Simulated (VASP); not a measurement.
# HgTe (CsCl type) (Pm-3m) in VASP: notebook

The runs below take HgTe (CsCl type) through single point, relaxation of cell and atoms, with PBE.

Program: VASP 6.6.1. These are calculated values, not measurements. Logs are shortened: lines on timing, memory, paths and dates and some standing lists are left out, and cuts for length are marked.

### 1 The cell of the first run

It takes space group Pm-3m (No. 221, cubic). Conventional cell: a = 3.502 Å, b = 3.502 Å, c = 3.502 Å, α = 90.00°, β = 90.00°, γ = 90.00°. Within 4.0 Å of Hg (site symmetry m-3m) lie 8 Te at 3.03 Å and 6 Hg at 3.50 Å. Te (site symmetry m-3m) has 8 Hg at 3.03 Å and 6 Te at 3.50 Å within 4.0 Å.

### 2 Single point, PBE

Contents of INCAR:

```
SYSTEM = HgTe
ALGO = Normal ; EDIFF = 1E-6
ENCUT = 520 ; GGA = PE
ISIF = 2 ; ISMEAR = -1
LASPH = .True. ; LCHARG = .True.
LELF = .True. ; LREAL = .False.
LVHAR = .True. ; LWAVE = .False.
NBANDS = 16 ; NELM = 60
PREC = Accurate ; SIGMA = 0.08
```

Contents of KPOINTS:

```
k-points
0
Gamma
  12 12 12
  0 0 0
```

Contents of POSCAR:

```
HgTe
1.0
    3.5016745952      0.0000000000      0.0000000000
    0.0000000000      3.5016745952      0.0000000000
    0.0000000000      0.0000000000      3.5016745952
Hg Te
1 1
Direct
    0.0000000000      0.0000000000      0.0000000000
    0.5000000000      0.5000000000      0.5000000000
```

Potentials or basis: VASP PAW PBE potentials, release 64 (Hg, Te).

Run with:

```bash
$ cat potpaw_PBE.64/Hg/POTCAR potpaw_PBE.64/Te/POTCAR > POTCAR
$ mpirun -np 1 vasp_std > vasp.out
```

OUTCAR:

```text
SYSTEM = HgTe
   EDIFF = 1E-6
   ENCUT = 520
   GGA = PE
   ISIF = 2
   ISMEAR = -1
   LASPH = .True.
   LREAL = .False.
   NELM = 60
   PREC = Accurate

 ion  position               nearest neighbor table
   1  0.000  0.000  0.000-   2 3.03   2 3.03   2 3.03   2 3.03   2 3.03   2 3.03   2 3.03   2 3.03

   2  0.500  0.500  0.500-   1 3.03   1 3.03   1 3.03   1 3.03   1 3.03   1 3.03   1 3.03   1 3.03

  LATTYP: Found a simple cubic cell.
 ALAT       =     3.5016745952

  Lattice vectors:

 A1 = (   3.5016745952,   0.0000000000,   0.0000000000)
 A2 = (   0.0000000000,   3.5016745952,   0.0000000000)
 A3 = (   0.0000000000,   0.0000000000,   3.5016745952)

Analysis of symmetry for initial positions (statically):
=====================================================================
 Subroutine PRICEL returns:
 Original cell was already a primitive cell.

 Routine SETGRP: Setting up the symmetry group for a
 simple cubic supercell.

 Subroutine GETGRP returns: Found 48 space group operations
 (whereof 48 operations were pure point group operations)
 out of a pool of 48 trial point group operations.

The static configuration has the point symmetry O_h .

Analysis of symmetry for dynamics (positions and initial velocities):
=====================================================================
 Subroutine PRICEL returns:
 Original cell was already a primitive cell.

 Routine SETGRP: Setting up the symmetry group for a
 simple cubic supercell.

 Subroutine GETGRP returns: Found 48 space group operations
 (whereof 48 operations were pure point group operations)
 out of a pool of 48 trial point group operations.

The dynamic configuration has the point symmetry O_h .

 Subroutine INISYM returns: Found 48 space group operations
 (whereof 48 operations are pure point group operations),
 and found     1 'primitive' translations

----------------------------------------------------------------------------------------

                                     Primitive cell

  volume of cell :      42.9366

  direct lattice vectors                    reciprocal lattice vectors
     3.501674595  0.000000000  0.000000000     0.285577649  0.000000000  0.000000000
     0.000000000  3.501674595  0.000000000     0.000000000  0.285577649  0.000000000
     0.000000000  0.000000000  3.501674595     0.000000000  0.000000000  0.285577649

  length of vectors
     3.501674595  3.501674595  3.501674595     0.285577649  0.285577649  0.285577649

  position of ions in fractional coordinates (direct lattice)
     0.000000000  0.000000000  0.000000000
     0.500000000  0.500000000  0.500000000

  ion indices of the primitive-cell ions
   primitive index   ion index
                 1           1
                 2           2

----------------------------------------------------------------------------------------

 KPOINTS: k-points

Automatic generation of k-mesh.
 Grid dimensions read from file:
 generate k-points for:   12   12   12

 Generating k-lattice:

  Cartesian coordinates                     Fractional coordinates (reciprocal lattice)
     0.023798137  0.000000000  0.000000000     0.083333333  0.000000000  0.000000000
     0.000000000  0.023798137  0.000000000     0.000000000  0.083333333  0.000000000
     0.000000000  0.000000000  0.023798137     0.000000000  0.000000000  0.083333333

  Length of vectors
     0.023798137  0.023798137  0.023798137

  Shift w.r.t. Gamma in fractional coordinates (k-lattice)
     0.000000000  0.000000000  0.000000000

 Subroutine IBZKPT returns following result:
 ===========================================

 Found     84 irreducible k-points:

 Following reciprocal coordinates:
            Coordinates               Weight
  0.000000  0.000000  0.000000      1.000000
  0.083333  0.000000  0.000000      6.000000
  0.166667  0.000000  0.000000      6.000000
  0.250000  0.000000  0.000000      6.000000
  0.333333  0.000000  0.000000      6.000000
  0.416667  0.000000  0.000000      6.000000
[... 16 lines left out ...]
  0.333333  0.333333  0.000000     12.000000
  0.416667  0.333333  0.000000     24.000000
 [... further k-points ...]
   k-points           NKPTS =     84   k-points in BZ     NKDIM =     84   number of bands    NBANDS=     16
   number of dos      NEDOS =    301   number of ions     NIONS =      2
   total plane-waves  NPLWV =  21952
   dimension x,y,z NGX =    28 NGY =   28 NGZ =   28
   dimension x,y,z NGXF=    56 NGYF=   56 NGZF=   56
   ions per type =               1   1
   NGX,Y,Z   is equivalent  to a cutoff of  13.29, 13.29, 13.29 a.u.
   NGXF,Y,Z  is equivalent  to a cutoff of  26.59, 26.59, 26.59 a.u.
 SYSTEM =  HgTe
   PREC   = accura    normal or accurate (medium, high low for compatibility)
   ISTART =      0    job   : 0-new  1-cont  2-samecut
   ICHARG =      2    charge: 1-file 2-atom 10-const
   ISPIN  =      1    spin polarized calculation?
   LNONCOLLINEAR =      F non collinear calculations
[... 114 lines left out ...]
      6       0.9772      2.00000
[... 8 lines left out ...]
     15      18.8668      0.00000
     16      19.3193      0.00000

 k-point     6 :       0.4167    0.0000    0.0000
  band No.  band energies     occupation
      1      -4.7757      2.00000
      2      -0.9179      2.00000
      3       0.2097      2.00000
      4       0.4265      2.00000
      5       0.4265      2.00000
      6       0.9816      2.00000
[... 8 lines left out ...]
     15      18.5165      0.00000
     16      21.6576      0.00000

 k-point     7 :       0.5000    0.0000    0.0000
  band No.  band energies     occupation
      1      -4.5722      2.00000
      2      -1.1969      2.00000
      3       0.2177      2.00000
      4       0.3939      2.00000
      5       0.3939      2.00000
      6       0.9832      2.00000
[... 8 lines left out ...]
     15      18.3987      0.00000
     16      21.8104      0.00000

 k-point     8 :       0.0833    0.0833    0.0000
  band No.  band energies     occupation
      1      -6.1856      2.00000
      2       0.1209      2.00000
      3       0.1375      2.00000
      4       0.8662      2.00000
      5       0.8967      2.00000
      6       0.9391      2.00000
[... 8 lines left out ...]
     15      19.1198      0.00000
     16      20.6164      0.00000

 k-point     9 :       0.1667    0.0833    0.0000
  band No.  band energies     occupation
      1      -5.9593      2.00000
      2       0.1374      2.00000
      3       0.1730      2.00000
      4       0.7453      2.00000
      5       0.7966      2.00000
      6       0.9363      2.00000
[... 8 lines left out ...]
     15      18.3201      0.00000
     16      20.4967      0.00000
[... 172 lines left out ...]
 k-point    19 :       0.2500    0.2500    0.0000
  band No.  band energies     occupation
      1      -5.1009      2.00000
      2      -0.0464      2.00000
      3       0.4458      2.00000
      4       0.5154      2.00000
      5       0.6651      2.00000
      6       0.8113      2.00000
[... 8 lines left out ...]
     15      17.7141      0.00000
     16      19.2411      0.00000

 k-point    20 :       0.3333    0.2500    0.0000
  band No.  band energies     occupation
      1      -4.7408      2.00000
      2      -0.1879      2.00000
      3       0.4790      2.00000
      4       0.6076      2.00000
      5       0.6084      2.00000
      6       0.8019      2.00000
[... 8 lines left out ...]
     15      19.0389      0.00000
     16      19.2289      0.00000

 k-point    21 :       0.4167    0.2500    0.0000
  band No.  band energies     occupation
      1      -4.4216      2.00000
      2      -0.3445      2.00000
      3       0.4848      2.00000
      4       0.5500      2.00000
      5       0.6474      2.00000
      6       0.8147      2.00000
[... 8 lines left out ...]
     15      19.4777      0.00000
     16      20.2252      0.00000

 k-point    22 :       0.5000    0.2500    0.0000
  band No.  band energies     occupation
      1      -4.2871      2.00000
      2      -0.4228      2.00000
      3       0.4881      2.00000
      4       0.5276      2.00000
      5       0.6346      2.00000
      6       0.8210      2.00000
[... 8 lines left out ...]
     15      19.6397      0.00000
     16      20.6305      0.00000

 k-point    23 :       0.3333    0.3333    0.0000
  band No.  band energies     occupation
      1      -4.4589      2.00000
      2      -0.1323      2.00000
      3       0.6245      2.00000
      4       0.6345      2.00000
      5       0.7321      2.00000
      6       0.7390      2.00000
[... 8 lines left out ...]
     15      18.8613      0.00000
     16      19.7957      0.00000

 k-point    24 :       0.4167    0.3333    0.0000
  band No.  band energies     occupation
      1      -4.2252      2.00000
      2      -0.0580      2.00000
      3       0.6129      2.00000
      4       0.7078      2.00000
      5       0.7359      2.00000
      6       0.8672      2.00000
[... 8 lines left out ...]
     15      18.9062      0.00000
     16      20.7317      0.00000

 [... further k-points ...]

------------------------ aborting loop because EDIFF is reached ----------------------------------------

  FORCE on cell =-STRESS in cart. coord.  units (eV):
  Direction    XX          YY          ZZ          XY          YZ          ZX
  --------------------------------------------------------------------------------------
  -------------------------------------------------------------------------------------
  Total        5.9960429      5.9960429      5.9960429     -0.0000000     -0.0000000      0.0000000
  in kB      223.7422286    223.7422286    223.7422286     -0.0000000     -0.0000000      0.0000000
  external PRESSURE =     223.7422286 kB  Pullay stress =       0.0000000 kB

 VOLUME and BASIS-vectors are now :
 -----------------------------------------------------------------------------
  energy-cutoff  :      520.00
  volume of cell :       42.94
      direct lattice vectors                 reciprocal lattice vectors
     3.501674595  0.000000000  0.000000000     0.285577649  0.000000000  0.000000000
     0.000000000  3.501674595  0.000000000     0.000000000  0.285577649  0.000000000
     0.000000000  0.000000000  3.501674595     0.000000000  0.000000000  0.285577649

 POSITION                                       TOTAL-FORCE (eV/Angst)
 -----------------------------------------------------------------------------------
      0.00000      0.00000      0.00000         0.000000      0.000000      0.000000
      1.75084      1.75084      1.75084         0.000000      0.000000      0.000000
 -----------------------------------------------------------------------------------
    total drift:                               -0.000000      0.000000     -0.000000

  FREE ENERGIE OF THE ION-ELECTRON SYSTEM (eV)
  ---------------------------------------------------
  free  energy   TOTEN  =        -2.1743952977 eV

  energy  without entropy=       -2.1487896548  energy(sigma->0) =       -2.16159248
```

Wall time 26 s (1 thread of AMD EPYC 9R45 (Zen 5), shared host); peak memory 0.17 GiB.

What came out:

```yaml
Free_energy: -2.1744 eV
Pressure: 22.4 GPa
Band_gap_on_the_k_mesh: zero (bands 9 and 10 overlap by 2.69 eV)
```

Levels at points of the mesh, in eV from the Fermi level:
```csv
k point,band 6,band 7,band 8,band 9,band 10,band 11,band 12,band 13
"(0.00, 0.00, 0.00)",-6.91,-1.46,-1.41,-1.41,-1.41,5.50,5.50,11.62
"(0.50, 0.00, 0.00)",-6.88,-6.07,1.14,1.14,3.55,3.55,5.35,5.63
"(0.50, 0.50, 0.00)",-6.07,-5.70,-5.70,-3.42,0.90,7.20,7.20,8.21
"(0.50, 0.50, 0.50)",-6.49,-1.65,-1.65,-1.65,-1.08,0.22,0.22,0.22
```

Caveat: the cell stands under pressure; spin-orbit coupling is left out, which moves the levels of the heavy elements.

### 3 Relaxation of cell and atoms, PBE, target pressure 22 GPa, at which the enthalpy is minimised

Contents of INCAR:

```
SYSTEM = HgTe
ALGO = Normal
EDIFF = 1E-6
EDIFFG = -0.005
ENCUT = 600
GGA = PE
IBRION = 2
ISIF = 3
ISMEAR = -1
LASPH = .TRUE.
LCHARG = .FALSE.
LREAL = .FALSE.
LWAVE = .FALSE.
NELM = 60
NSW = 32
PREC = Accurate
PSTRESS = 220.0
SIGMA = 0.08
```

Contents of KPOINTS:

```
k-points
0
G
  12 12 12
  0 0 0
```

POSCAR is that of step 2.

Potentials or basis: VASP PAW PBE potentials, release 64 (Hg, Te).

Run with:

```bash
$ cat potpaw_PBE.64/Hg/POTCAR potpaw_PBE.64/Te/POTCAR > POTCAR
$ mpirun -np 1 vasp_std > vasp.out
```

It took 58 s on 1 thread of AMD EPYC 9R45 (Zen 5), shared host; peak memory 0.18 GiB.

The run converged. Its results:

```
Free energy                                                : -2.1903 eV
Relaxed volume                                             : 21.53 Å³/atom
Relaxed cell                                               : a = 3.505 Å, b = 3.505 Å, c = 3.505 Å, α = 90.00°, β = 90.00°, γ = 90.00°
Space group after relaxing (to 0.1 Å)                      : Pm-3m (No. 221)
Energy change on relaxing (the run minimises the enthalpy) : -7.9 meV/atom
Ionic steps                                                : 6
Pressure after relaxing                                    : 22.0 GPa
Band gap on the k mesh                                     : zero (bands 9 and 10 overlap by 2.68 eV)
```

The path:
```
step  energy change (eV)  largest force (eV/Å)  pressure (GPa)  volume (Å³)
   1              0.0000                0.0000           22.42        42.94
   2             -0.0478                0.0000           21.22        43.29
   3             -0.0166                0.0000           21.93        43.06
   4             -0.0142                0.0000           22.05        43.04
   5             -0.0151                0.0000           22.05        43.05
   6             -0.0159                0.0000           22.03        43.05
```

Final structure:
```
CELL_PARAMETERS angstrom
3.50478 0.00000 0.00000
0.00000 3.50478 0.00000
0.00000 0.00000 3.50478
ATOMIC_POSITIONS crystal
Hg 0.00000 0.00000 0.00000
Te 0.50000 0.50000 0.50000
```

Levels at points of the mesh, in eV from the Fermi level:
```tsv
k point	band 5	band 6	band 7	band 8	band 9	band 10	band 11	band 12	band 13
(0.00, 0.00, 0.00)	-6.90	-6.90	-1.47	-1.41	-1.41	-1.41	5.50	5.50	11.60
(0.50, 0.00, 0.00)	-7.46	-6.87	-6.07	1.13	1.13	3.54	3.54	5.35	5.63
(0.50, 0.50, 0.00)	-6.50	-6.07	-5.68	-5.68	-3.41	0.90	7.19	7.19	8.20
(0.50, 0.50, 0.50)	-6.48	-6.48	-1.65	-1.65	-1.65	-1.07	0.24	0.24	0.24
```

Caveat: the cell is relaxed towards a set pressure, so the run minimises the enthalpy, not the energy; the highest band is partly filled, so the run has too few bands; spin-orbit coupling is left out, which moves the levels of the heavy elements.

### 4 Relaxation of cell and atoms, PBE, target pressure 22 GPa, at which the enthalpy is minimised

This run uses another cell than the first one, of 21.65 Å³/atom.

Contents of INCAR:

```
PREC = Accurate ; ENCUT = 600
EDIFF = 1E-7 ; ISMEAR = -1
SIGMA = 0.08 ; LREAL = F
LASPH = T ; NELM = 60
ALGO = Normal ; ISIF = 3
LWAVE = F ; LCHARG = F
GGA = PE ; IBRION = 2
NSW = 60 ; EDIFFG = -0.005
PSTRESS = 220.0
```

Contents of KPOINTS:

```
regular mesh
0
Gamma
  12 12 12
```

Contents of POSCAR:

```
HgTe
1.0
    3.5115517383      0.0000000000      0.0000000000
    0.0000000000      3.5115517383      0.0000000000
    0.0000000000      0.0000000000      3.5115517383
Hg Te
1 1
Direct
    0.0000000000      0.0000000000      0.0000000000
    0.5000000000      0.5000000000      0.5000000000
```

Run with:

```bash
$ cat potpaw_PBE.64/Hg/POTCAR potpaw_PBE.64/Te/POTCAR > POTCAR
$ mpirun -np 1 vasp_std > vasp.out
```

It took 50 s on 1 thread of AMD EPYC 9R45 (Zen 5), shared host; peak memory 0.18 GiB.

Results (log left out):

| Item | Value |
| --- | --- |
| Free energy | -2.1911 eV |
| Relaxed volume | 21.53 Å³/atom |
| Relaxed cell | a = 3.505 Å, b = 3.505 Å, c = 3.505 Å, α = 90.00°, β = 90.00°, γ = 90.00° |
| Space group after relaxing (to 0.1 Å) | Pm-3m (No. 221) |
| Energy change on relaxing (the run minimises the enthalpy) | +16.5 meV/atom |
| Ionic steps | 3 |
| Pressure after relaxing | 22.0 GPa |
| Band gap on the k mesh | zero (bands 9 and 10 overlap by 2.68 eV) |

Step by step:
```
step  energy change (eV)  largest force (eV/Å)  pressure (GPa)  volume (Å³)
   1              0.0000                0.0000           21.18        43.30
   2              0.0958                0.0000           23.56        42.61
   3              0.0329                0.0000           22.01        43.06
```

Final structure:
```
CELL_PARAMETERS angstrom
3.50494 0.00000 0.00000
0.00000 3.50494 0.00000
0.00000 0.00000 3.50494
ATOMIC_POSITIONS crystal
Hg 0.00000 0.00000 0.00000
Te 0.50000 0.50000 0.50000
```

Levels at points of the mesh, in eV from the Fermi level:
| k point | band 5 | band 6 | band 7 | band 8 | band 9 | band 10 | band 11 | band 12 | band 13 |
| --- | --- | --- | --- | --- | --- | --- | --- | --- | --- |
| (0.00, 0.00, 0.00) | -6.90 | -6.90 | -1.47 | -1.41 | -1.41 | -1.41 | 5.50 | 5.50 | 11.59 |
| (0.50, 0.00, 0.00) | -7.46 | -6.87 | -6.07 | 1.13 | 1.13 | 3.54 | 3.54 | 5.35 | 5.63 |
| (0.50, 0.50, 0.00) | -6.50 | -6.07 | -5.68 | -5.68 | -3.41 | 0.90 | 7.19 | 7.19 | 8.20 |
| (0.50, 0.50, 0.50) | -6.48 | -6.48 | -1.65 | -1.65 | -1.65 | -1.07 | 0.24 | 0.24 | 0.24 |

Caveat: the cell is relaxed towards a set pressure, so the run minimises the enthalpy, not the energy; the highest band is partly filled, so the run has too few bands; spin-orbit coupling is left out, which moves the levels of the heavy elements.

### 5 Summary

```tsv
task	cell	cutoff (eV)	gap on the mesh (eV)	pressure (GPa)
single point	a = 3.502 Å, 2 atoms	520	none	22.4
relaxation of cell and atoms	relaxed to 22 GPa from a = 3.502 Å, 2 atoms	600	none	22.0
relaxation of cell and atoms	relaxed to 22 GPa from a = 3.512 Å, 2 atoms	600	none	22.0
```

Alike in all rows: level PBE; potentials or basis VASP PAW PBE potentials, release 64 (Hg, Te); no spin polarisation; k mesh 12 × 12 × 12; smearing fermi-dirac 0.08 eV.

Caveats: spin-orbit coupling is left out, which moves the levels of the heavy elements; the cell is relaxed towards a set pressure, so the run minimises the enthalpy, not the energy (at least some runs); the highest band is partly filled, so the run has too few bands (at least some runs); the cell stands under pressure (at least some runs).

Total energies depend on the potentials used, so only differences within one code and one set of settings carry meaning.
